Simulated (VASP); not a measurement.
A cell of LiF (rock salt) near equilibrium:

```xyz
2
Lattice="0.0000 2.0020 2.0020 2.0020 0.0000 2.0020 2.0020 2.0020 0.0000" Properties=species:S:1:pos:R:3 pbc="T T T"
Li     0.0000     0.0000     0.0000
F      2.0020     2.0020     2.0020
```

Method: PBEsol GGA, VASP's PBE PAW potentials (set 64) (plane waves; VASP).

```
run               ΔE (meV/atom)    σxx    σyy    σzz  largest shear component, with its sign (GPa)  gap (eV)
----------------  -------------  -----  -----  -----  --------------------------------------------  --------
as it is                    0.0  -0.34  -0.34  -0.34                                          0.00      9.08
after one change            8.7   4.79   4.79   4.79                                          0.00      9.64
```
Stress is in GPa, positive when the cell is compressed; gaps are those on the k-mesh, and 0.00 means metallic.

### Question
Name the change that produced these shifts.
A) shear strain γ_xz = +0.5 %
B) isotropic strain of +1.0 %
C) isotropic strain of -2.0 %
D) shear strain γ_xz = +4.0 %

### Answer
C, isotropic strain of -2.0 %

The compound is LiF in the rock salt structure.
